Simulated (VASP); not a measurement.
A convergence study with VASP on ZnS (zinc blende): one setting is varied, all else stays as given below, so the limit is that of these other settings. The cell's lengths are 1 % over those of the tabulated start and one atom is moved, so it is off equilibrium.

```xyz
2
Lattice="0.0000 2.7321 2.7321 2.7321 0.0000 2.7321 2.7321 2.7321 0.0000" Properties=species:S:1:pos:R:3 pbc="T T T"
Zn     0.0000     0.0000     0.0000
S      1.4266     1.3660     1.3660
```

All values below come from PBE GGA, VASP's PBE PAW potentials (set 64) (plane waves; VASP). The tightest run used: 1000 eV cut-off, 9×9×9 Γ-centred mesh, Gaussian smearing of 0.050 eV, potentials Zn S.

Gaps are read on the run's mesh, which can miss a band edge.

Problem. The settings run are ENCUT = 150; ENCUT = 200; ENCUT = 250; ENCUT = 300; ENCUT = 350; ENCUT = 400; ENCUT = 450; ENCUT = 500; ENCUT = 550; ENCUT = 600; ENCUT = 650; ENCUT = 700; ENCUT = 750; ENCUT = 800; ENCUT = 850; ENCUT = 1000. From which on does the energy per atom stay within 0.001 eV/atom of the tightest run?

Solution. From ENCUT = 350 on: it is off by 0.0008 there and by no more than 0.001 in any finer run, while ENCUT = 300 is off by 0.0016.
```json
[
 {"setting": "ENCUT = 150", "E (eV/atom)": "0.0156", "pressure (GPa)": "-226.16", "gap on the mesh (eV)": "1.732", "plane waves": "178", "difference judged (eV/atom)": "3.4368"},
 {"setting": "ENCUT = 200", "E (eV/atom)": "-3.1824", "pressure (GPa)": "-36.83", "gap on the mesh (eV)": "1.957", "plane waves": "275", "difference judged (eV/atom)": "0.2388"},
 {"setting": "ENCUT = 250", "E (eV/atom)": "-3.4061", "pressure (GPa)": "-4.90", "gap on the mesh (eV)": "1.917", "plane waves": "375", "difference judged (eV/atom)": "0.0151"},
 {"setting": "ENCUT = 300", "E (eV/atom)": "-3.4196", "pressure (GPa)": "-0.73", "gap on the mesh (eV)": "1.919", "plane waves": "531", "difference judged (eV/atom)": "0.0016"},
 {"setting": "ENCUT = 350", "E (eV/atom)": "-3.4204", "pressure (GPa)": "-0.72", "gap on the mesh (eV)": "1.921", "plane waves": "620", "difference judged (eV/atom)": "0.0008"},
 {"setting": "ENCUT = 400", "E (eV/atom)": "-3.4205", "pressure (GPa)": "-0.74", "gap on the mesh (eV)": "1.924", "plane waves": "751", "difference judged (eV/atom)": "0.0007"},
 {"setting": "ENCUT = 450", "E (eV/atom)": "-3.4208", "pressure (GPa)": "-0.61", "gap on the mesh (eV)": "1.925", "plane waves": "903", "difference judged (eV/atom)": "0.0003"},
 {"setting": "ENCUT = 500", "E (eV/atom)": "-3.4211", "pressure (GPa)": "-0.53", "gap on the mesh (eV)": "1.925", "plane waves": "1049", "difference judged (eV/atom)": "0.0000"},
 {"setting": "ENCUT = 550", "E (eV/atom)": "-3.4212", "pressure (GPa)": "-0.52", "gap on the mesh (eV)": "1.925", "plane waves": "1243", "difference judged (eV/atom)": "0.0000"},
 {"setting": "ENCUT = 600", "E (eV/atom)": "-3.4212", "pressure (GPa)": "-0.52", "gap on the mesh (eV)": "1.925", "plane waves": "1372", "difference judged (eV/atom)": "0.0000"},
 {"setting": "ENCUT = 650", "E (eV/atom)": "-3.4212", "pressure (GPa)": "-0.51", "gap on the mesh (eV)": "1.925", "plane waves": "1550", "difference judged (eV/atom)": "0.0000"},
 {"setting": "ENCUT = 700", "E (eV/atom)": "-3.4212", "pressure (GPa)": "-0.50", "gap on the mesh (eV)": "1.926", "plane waves": "1739", "difference judged (eV/atom)": "0.0000"},
 {"setting": "ENCUT = 750", "E (eV/atom)": "-3.4212", "pressure (GPa)": "-0.48", "gap on the mesh (eV)": "1.926", "plane waves": "1932", "difference judged (eV/atom)": "0.0000"},
 {"setting": "ENCUT = 800", "E (eV/atom)": "-3.4212", "pressure (GPa)": "-0.49", "gap on the mesh (eV)": "1.926", "plane waves": "2122", "difference judged (eV/atom)": "0.0000"},
 {"setting": "ENCUT = 850", "E (eV/atom)": "-3.4212", "pressure (GPa)": "-0.49", "gap on the mesh (eV)": "1.926", "plane waves": "2306", "difference judged (eV/atom)": "0.0000"},
 {"setting": "ENCUT = 1000", "E (eV/atom)": "-3.4212", "pressure (GPa)": "-0.48", "gap on the mesh (eV)": "1.926", "plane waves": "2943", "difference judged (eV/atom)": "0.0000"}
]
```

Left out are rungs that failed or repeat a setting and relaxations that didn't move; long series are thinned to 24 rows.

The compound is ZnS in the zinc blende structure. The cell was not relaxed at this level, it is distorted from the ideal structure.
